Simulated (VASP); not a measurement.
A 63-atom supercell of SiC (zinc blende) holds N on the C site with a neighbouring Si vacancy in charge state -1. It is relaxed twice: without spin polarisation (0 μB, with the defect's degenerate levels partly filled by smearing), and with spin polarisation and the total moment held at 2 μB. All values below come from PBE GGA, VASP's PBE PAW potentials (set 64) (plane waves; VASP 6.6.1). Numerical set-up: PREC = Normal, LREAL = Auto, ISYM = 0, NELECT = 254.0, EDIFF = 1E-5, 400 eV cut-off, 1×1×1 Γ-centred mesh, Gaussian smearing of 0.050 eV, potentials Si C N.

The cell is charged, with a uniform compensating background. The supercell is sampled at Γ alone, which is coarse: total energies, pressure and levels can be off, energies of defects by several tenths of an eV.

Q: Which spin state lies lower, and by how much?

A: The state with 2 μB lies lower, by 0.43 eV. This is the gain over the state without spin polarisation, not the gap to a true open-shell singlet.

The cell is a supercell with a defect, built from SiC (zinc blende).
